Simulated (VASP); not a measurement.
These are PBE GGA with D3 dispersion (Becke-Johnson damping), VASP's PBE PAW potentials (set 64) (plane waves; VASP) values and carry that method's errors.

Input for VASP

KPOINTS:
```
Automatic mesh
0
Gamma
10 10 5
0 0 0
```

File POSCAR:
```
TiSe2
1
    1.7776679975    -3.0790113593     0.0000000000
    1.7776679975     3.0790113593     0.0000000000
    0.0000000000     0.0000000000     5.9805888888
Ti Se
1 2
Direct
  0.0000000000   0.0000000000   0.0000000000
  0.3333330000   0.6666670000   0.2643232488
  0.6666670000   0.3333330000   0.7356767512
```

INCAR:
```
ALGO = Normal
EDIFF = 1E-7
EDIFFG = -0.01
ENCUT = 520
GGA = PE
IBRION = 2
ISIF = 4
ISMEAR = 1
IVDW = 12
LASPH = .True.
LCHARG = .False.
LMAXMIX = 4
LREAL = .False.
LWAVE = .False.
NELM = 100
NSW = 30
PREC = Accurate
SIGMA = 0.1
SYSTEM = TiSe2
```

POTCAR, in this order: Ti_sv Se (PBE.64 set). Program: vasp_std.

Question: What does the run give for the energy per atom (σ→0), dispersion energy, band gap (on the k-mesh)?

Answer: 
```yaml
energy per atom (σ→0): -6484 meV/atom
dispersion_energy: -1.268 eV
band gap (on the k-mesh): none (metal, semimetal or under 0.01 eV)
```

File OSZICAR:
```
...
DAV:   3    -0.181881314407E+02    0.11366E-01   -0.11836E-01  2512   0.244E+00    0.398E-01
DAV:   4    -0.181845816200E+02    0.35498E-02   -0.15515E-02  2264   0.823E-01    0.954E-02
DAV:   5    -0.181845473428E+02    0.34277E-04   -0.71766E-04  2088   0.215E-01    0.288E-02
DAV:   6    -0.181845465798E+02    0.76306E-06   -0.50802E-05  2496   0.531E-02    0.117E-02
DAV:   7    -0.181845479230E+02   -0.13432E-05   -0.56725E-06  2296   0.202E-02    0.401E-03
DAV:   8    -0.181845484376E+02   -0.51462E-06   -0.10234E-06  2120   0.873E-03    0.163E-03
DAV:   9    -0.181845484908E+02   -0.53228E-07   -0.67425E-08  1080   0.199E-03
   5 F= -.19452629E+02 E0= -.19452860E+02  d E =-.698568E-02
```

The compound is TiSe2 in the 1T layered structure. This cell is one point of a volume scan, at 1.06 of the reference volume. Symmetry was kept, so distortions that lower it aren't found.
